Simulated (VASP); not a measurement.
All values below come from PBE GGA, VASP's PBE PAW potentials (set 64) (plane waves; VASP).

A VASP calculation is set up with these files.

POSCAR:
```
KF(110) slab
1
    3.8330522793    -0.0000000000    -0.0000000000
   -0.0000000000     5.4207549190     0.0000000000
    0.0000000000     0.0000000000    26.6975361288
K F
6 6
Direct
  0.0000000000   0.0000000000   0.3205330000
  0.5000000000   0.5000000000   0.3923200000
  0.0000000000   0.0000000000   0.4641070000
  0.5000000000   0.5000000000   0.5358930000
  0.0000000000   0.0000000000   0.6076800000
  0.5000000000   0.5000000000   0.6794670000
  0.5000000000   0.0000000000   0.3923200000
  0.0000000000   0.5000000000   0.3205330000
  0.5000000000   0.0000000000   0.5358930000
  0.0000000000   0.5000000000   0.4641070000
  0.5000000000   0.0000000000   0.6794670000
  0.0000000000   0.5000000000   0.6076800000
```

**KPOINTS**
```
kpoints
0
gamma
  5 4 1
```

### INCAR
```
# general
SYSTEM  =  KF(110) slab
PREC    =  Normal
ENCUT   =  450
LREAL   =  .FALSE.
LASPH   =  .TRUE.

# electronic loop
EDIFF   =  1E-5
NELM    =  100
NELMIN  =  4
ALGO    =  Normal

# smearing
ISMEAR  =  0
SIGMA   =  0.05

# functional
GGA     =  PE

# ions
IBRION  =  2
NSW     =  50
ISIF    =  2
EDIFFG  =  -0.03

# output
LWAVE   =  .TRUE.
LCHARG  =  .FALSE.

# other
LDIPOL  =  .TRUE.
IDIPOL  =  3
DIPOL   =  0.5 0.5 0.5
```

POTCAR, in this order: K_sv F (PBE.64 set). Program: vasp_std.

Output of the run:

File OSZICAR:
```
       N       E                     dE             d eps       ncg     rms          rms(c)
DAV:   1     0.910835900071E+03    0.91084E+03   -0.42092E+04  1170   0.127E+03
DAV:   2     0.460398761009E+02   -0.86480E+03   -0.84849E+03  1366   0.387E+02
DAV:   3    -0.542030613900E+02   -0.10024E+03   -0.99923E+02  1316   0.120E+02
DAV:   4    -0.575891817887E+02   -0.33861E+01   -0.33782E+01  1380   0.241E+01
DAV:   5    -0.579856119807E+02   -0.39643E+00   -0.39638E+00  1644   0.504E+00    0.156E+01
DAV:   6    -0.494895371083E+02    0.84961E+01   -0.37164E+01  1147   0.226E+01    0.788E+00
DAV:   7    -0.492293862478E+02    0.26015E+00   -0.22005E+00  1491   0.533E+00    0.651E+00
DAV:   8    -0.488757423956E+02    0.35364E+00   -0.60913E-01  1180   0.515E+00    0.102E+00
DAV:   9    -0.487896097701E+02    0.86133E-01   -0.21420E-01  1212   0.185E+00    0.536E-01
DAV:  10    -0.487627038277E+02    0.26906E-01   -0.38860E-02  1492   0.774E-01    0.388E-01
DAV:  11    -0.487419398268E+02    0.20764E-01   -0.14978E-02  1204   0.471E-01    0.127E-01
DAV:  12    -0.487323003088E+02    0.96395E-02   -0.10474E-02  1260   0.376E-01    0.133E-01
DAV:  13    -0.487317790020E+02    0.52131E-03   -0.34069E-03  1444   0.204E-01    0.711E-02
DAV:  14    -0.487327806510E+02   -0.10016E-02   -0.23017E-03  1171   0.200E-01    0.405E-02
DAV:  15    -0.487336291267E+02   -0.84848E-03   -0.37520E-04  1428   0.708E-02    0.286E-02
DAV:  16    -0.487345370449E+02   -0.90792E-03   -0.86825E-05  1018   0.395E-02    0.181E-02
DAV:  17    -0.487354550897E+02   -0.91804E-03   -0.11725E-04   974   0.323E-02    0.146E-02
DAV:  18    -0.487356925914E+02   -0.23750E-03   -0.29801E-05   875   0.175E-02    0.814E-03
DAV:  19    -0.487358518180E+02   -0.15923E-03   -0.12000E-05   762   0.125E-02    0.368E-03
DAV:  20    -0.487359654174E+02   -0.11360E-03   -0.95527E-06   787   0.108E-02    0.282E-03
DAV:  21    -0.487360289455E+02   -0.63528E-04   -0.24820E-06   724   0.655E-03    0.235E-03
DAV:  22    -0.487360787906E+02   -0.49845E-04   -0.24626E-06   732   0.438E-03    0.148E-03
DAV:  23    -0.487361169864E+02   -0.38196E-04   -0.14050E-06   690   0.344E-03    0.117E-03
DAV:  24    -0.487361280505E+02   -0.11064E-04   -0.67205E-07   708   0.229E-03    0.844E-04
DAV:  25    -0.487361314906E+02   -0.34402E-05   -0.35908E-07   667   0.178E-03
   1 F= -.48736131E+02 E0= -.48736131E+02  d E =-.487361E+02
       N       E                     dE             d eps       ncg     rms          rms(c)
DAV:   1    -0.487442573203E+02   -0.81293E-02   -0.44877E+00  1094   0.938E+00    0.252E-01
DAV:   2    -0.487521926730E+02   -0.79354E-02   -0.83847E-02  1170   0.129E+00    0.129E-01
DAV:   3    -0.487521630921E+02    0.29581E-04   -0.23057E-03  1560   0.165E-01    0.972E-02
DAV:   4    -0.487520387948E+02    0.12430E-03   -0.19633E-04  1201   0.768E-02    0.498E-02
DAV:   5    -0.487519863159E+02    0.52479E-04   -0.17062E-04  1138   0.716E-02    0.110E-02
DAV:   6    -0.487519880618E+02   -0.17460E-05   -0.39610E-05   940   0.250E-02
   2 F= -.48751988E+02 E0= -.48751988E+02  d E =-.158566E-01
       N       E                     dE             d eps       ncg     rms          rms(c)
DAV:   1    -0.487131214333E+02    0.38865E-01   -0.40362E+01  1026   0.281E+01    0.799E-01
DAV:   2    -0.487902610493E+02   -0.77140E-01   -0.82407E-01  1109   0.402E+00    0.464E-01
DAV:   3    -0.487890820841E+02    0.11790E-02   -0.23124E-02  1512   0.548E-01    0.325E-01
DAV:   4    -0.487880262011E+02    0.10559E-02   -0.16171E-03  1272   0.199E-01    0.209E-01
DAV:   5    -0.487871223049E+02    0.90390E-03   -0.22702E-03  1145   0.267E-01    0.422E-02
DAV:   6    -0.487871341899E+02   -0.11885E-04   -0.55048E-04  1196   0.933E-02    0.268E-02
DAV:   7    -0.487871102605E+02    0.23929E-04   -0.36502E-05   980   0.291E-02    0.131E-02
DAV:   8    -0.487871095224E+02    0.73815E-06   -0.85560E-06   740   0.157E-02
   3 F= -.48787110E+02 E0= -.48787110E+02  d E =-.509780E-01
       N       E                     dE             d eps       ncg     rms          rms(c)
DAV:   1    -0.484370492955E+02    0.35006E+00   -0.16136E+02  1026   0.559E+01    0.186E+00
DAV:   2    -0.488219710763E+02   -0.38492E+00   -0.42104E+00  1108   0.878E+00    0.134E+00
DAV:   3    -0.488057648186E+02    0.16206E-01   -0.12088E-01  1410   0.133E+00    0.827E-01
DAV:   4    -0.488002251006E+02    0.55397E-02   -0.11716E-02  1390   0.445E-01    0.583E-01
DAV:   5    -0.487950069505E+02    0.52182E-02   -0.11355E-02  1128   0.590E-01    0.173E-01
DAV:   6    -0.487947455586E+02    0.26139E-03   -0.42842E-03  1164   0.263E-01    0.668E-02
DAV:   7    -0.487947058023E+02    0.39756E-04   -0.32400E-04  1467   0.656E-02    0.327E-02
DAV:   8    -0.487946723055E+02    0.33497E-04   -0.75728E-05  1044   0.356E-02    0.988E-03
DAV:   9    -0.487946805089E+02   -0.82034E-05   -0.94863E-06   754   0.137E-02
   4 F= -.48794681E+02 E0= -.48794681E+02  d E =-.585490E-01
       N       E                     dE             d eps       ncg     rms          rms(c)
DAV:   1    -0.487481995428E+02    0.46473E-01   -0.29822E+01  1026   0.239E+01    0.709E-01
DAV:   2    -0.488045562705E+02   -0.56357E-01   -0.60594E-01  1142   0.343E+00    0.457E-01
DAV:   3    -0.488038258878E+02    0.73038E-03   -0.17510E-02  1571   0.460E-01    0.321E-01
DAV:   4    -0.488028563503E+02    0.96954E-03   -0.14760E-03  1170   0.192E-01    0.180E-01
DAV:   5    -0.488024459929E+02    0.41036E-03   -0.16680E-03  1097   0.214E-01    0.279E-02
DAV:   6    -0.488024960076E+02   -0.50015E-04   -0.37961E-04  1140   0.739E-02    0.210E-02
DAV:   7    -0.488025019265E+02   -0.59189E-05   -0.26093E-05   805   0.221E-02
   5 F= -.48802502E+02 E0= -.48802502E+02  d E =-.663704E-01
       N       E                     dE             d eps       ncg     rms          rms(c)
DAV:   1    -0.488022991706E+02    0.19684E-03   -0.13110E-01  1118   0.158E+00    0.423E-02
DAV:   2    -0.488025333412E+02   -0.23417E-03   -0.23915E-03  1156   0.218E-01    0.249E-02
DAV:   3    -0.488025383317E+02   -0.49905E-05   -0.65102E-05  1260   0.275E-02    0.194E-02
DAV:   4    -0.488025412255E+02   -0.28938E-05   -0.62527E-06   683   0.146E-02
   6 F= -.48802541E+02 E0= -.48802541E+02  d E =-.664097E-01
       N       E                     dE             d eps       ncg     rms          rms(c)
DAV:   1    -0.488021932054E+02    0.34513E-03   -0.93182E-01  1148   0.380E+00    0.122E-01
DAV:   2    -0.488038092144E+02   -0.16160E-02   -0.17803E-02  1186   0.557E-01    0.690E-02
DAV:   3    -0.488037919937E+02    0.17221E-04   -0.58907E-04  1577   0.760E-02    0.536E-02
DAV:   4    -0.488037361415E+02    0.55852E-04   -0.41340E-05   978   0.375E-02    0.275E-02
DAV:   5    -0.488036967937E+02    0.39348E-04   -0.69432E-05   966   0.464E-02    0.886E-03
DAV:   6    -0.488036917131E+02    0.50806E-05   -0.33738E-05   858   0.283E-02
   7 F= -.48803692E+02 E0= -.48803692E+02  d E =-.115049E-02
       N       E                     dE             d eps       ncg     rms          rms(c)
DAV:   1    -0.488031895728E+02    0.50722E-03   -0.43168E-01  1136   0.259E+00    0.837E-02
DAV:   2    -0.488039288213E+02   -0.73925E-03   -0.82354E-03  1185   0.381E-01    0.465E-02
DAV:   3    -0.488039169037E+02    0.11918E-04   -0.26065E-04  1449   0.516E-02    0.354E-02
DAV:   4    -0.488038871521E+02    0.29752E-04   -0.23758E-05   899   0.293E-02    0.173E-02
DAV:   5    -0.488038698214E+02    0.17331E-04   -0.38887E-05   936   0.334E-02    0.645E-03
DAV:   6    -0.488038705924E+02   -0.77094E-06   -0.18168E-05   810   0.221E-02
   8 F= -.48803871E+02 E0= -.48803871E+02  d E =-.132937E-02
```

**OUTCAR**
```
------------------------ aborting loop because EDIFF is reached ----------------------------------------
  FORCE on cell =-STRESS in cart. coord.  units (eV):
  Direction    XX          YY          ZZ          XY          YZ          ZX
  --------------------------------------------------------------------------------------
  Total       -0.2426784     -4.5821424     -2.1470861      0.0000000      0.0000000      0.0000000
  in kB       -0.7009162    -13.2343758     -6.2013230      0.0000000      0.0000000      0.0000000
  external PRESSURE =      -6.7122050 kB  Pullay stress =       0.0000000 kB
  volume of cell :      554.72
      direct lattice vectors                 reciprocal lattice vectors
     3.833052279  0.000000000  0.000000000     0.260888693  0.000000000  0.000000000
     0.000000000  5.420754919  0.000000000     0.000000000  0.184476150  0.000000000
     0.000000000  0.000000000 26.697536129     0.000000000  0.000000000  0.037456640
 POSITION                                       TOTAL-FORCE (eV/Angst)
 -----------------------------------------------------------------------------------
      0.00000      0.00000      8.61952         0.000000      0.000000     -0.015626
      1.91653      2.71038     10.40093         0.000000      0.000000      0.012322
      0.00000      0.00000     12.40284         0.000000      0.000000     -0.019726
      1.91653      2.71038     14.29470         0.000000      0.000000      0.019726
      0.00000      0.00000     16.29660         0.000000      0.000000     -0.012322
      1.91653      2.71038     18.07802         0.000000      0.000000      0.015626
      1.91653      0.00000     10.38329         0.000000      0.000000      0.011895
      0.00000      2.71038      8.64041         0.000000      0.000000      0.029923
      1.91653      0.00000     14.28866         0.000000      0.000000     -0.014944
      0.00000      2.71038     12.40888         0.000000      0.000000      0.014944
      1.91653      0.00000     18.05712         0.000000      0.000000     -0.029923
      0.00000      2.71038     16.31425         0.000000      0.000000     -0.011895
 -----------------------------------------------------------------------------------
    total drift:                               -0.000000      0.000000      0.000000
  FREE ENERGIE OF THE ION-ELECTRON SYSTEM (eV)
  ---------------------------------------------------
  free  energy   TOTEN  =       -48.8038705924 eV

  energy  without entropy=      -48.8038705924  energy(sigma->0) =      -48.80387059

 reached required accuracy - stopping structural energy minimisation
```
(Selected blocks of OUTCAR.)

**CONTCAR**
```
KF(110) slab
   1.00000000000000
     3.8330522792999999    0.0000000000000000    0.0000000000000000
     0.0000000000000000    5.4207549190000002    0.0000000000000000
     0.0000000000000000    0.0000000000000000   26.6975361287999995
  K               F
     6     6
Direct
     0.0000000000000000    0.0000000000000000    0.3228581375579327
     0.5000000000000000    0.5000000000000000    0.3895839873688756
     0.0000000000000000    0.0000000000000000    0.4645686423091795
     0.5000000000000000    0.5000000000000000    0.5354313576908204
     0.0000000000000000    0.0000000000000000    0.6104160126311244
     0.5000000000000000    0.5000000000000000    0.6771418624420674
     0.5000000000000000    0.0000000000000000    0.3889230589583572
     0.0000000000000000    0.5000000000000000    0.3236408480392706
     0.5000000000000000    0.0000000000000000    0.5352051941753284
     0.0000000000000000    0.5000000000000000    0.4647948058246716
     0.5000000000000000    0.0000000000000000    0.6763591519607295
     0.0000000000000000    0.5000000000000000    0.6110769410416428
```

File OUTCAR:
```
 val. band max:       -4.1958505926   @ k =   0.0000   0.0000   0.0000

 cond. band min:       0.4499426547   @ k =   0.0000   0.0000   0.0000


 Fermi energy:        -3.9588119780

 k-point     1 :       0.0000    0.0000    0.0000
  band No.  band energies     occupation
      1     -31.7361      2.00000
      2     -31.7361      2.00000
      3     -31.1070      2.00000
      4     -31.0571      2.00000
      5     -30.7116      2.00000
      6     -30.7104      2.00000
      7     -23.6838      2.00000
      8     -23.6837      2.00000
      9     -23.3805      2.00000
     10     -23.3783      2.00000
     11     -22.7638      2.00000
     12     -22.7637      2.00000
     13     -15.2648      2.00000
     14     -15.2646      2.00000
     15     -15.1876      2.00000
     16     -15.1875      2.00000
     17     -15.1767      2.00000
     18     -15.1759      2.00000
     19     -14.7814      2.00000
     20     -14.6089      2.00000
     21     -14.5477      2.00000
     22     -14.5424      2.00000
     23     -14.5288      2.00000
     24     -14.4438      2.00000
     25     -14.2793      2.00000
     26     -14.2650      2.00000
     27     -14.1554      2.00000
     28     -14.1462      2.00000
     29     -14.1081      2.00000
     30     -14.1038      2.00000
     31      -5.4260      2.00000
     32      -5.4164      2.00000
     33      -5.2228      2.00000
     34      -5.2165      2.00000
     35      -5.1224      2.00000
     36      -5.1223      2.00000
     37      -5.0439      2.00000
     38      -5.0160      2.00000
     39      -4.9188      2.00000
     40      -4.9013      2.00000
     41      -4.8629      2.00000
     42      -4.7951      2.00000
     43      -4.3769      2.00000
     44      -4.3710      2.00000
     45      -4.3517      2.00000
     46      -4.3515      2.00000
     47      -4.1972      2.00000
     48      -4.1959      2.00000
     49       0.4499      0.00000
     50       0.5149      0.00000
     51       1.3766      0.00000
...
```

At this cut-off the stress carries a Pulay error, which pulls relaxed volumes low.

The cell is a thin slab with vacuum, built from KF (rock salt): (110) face.
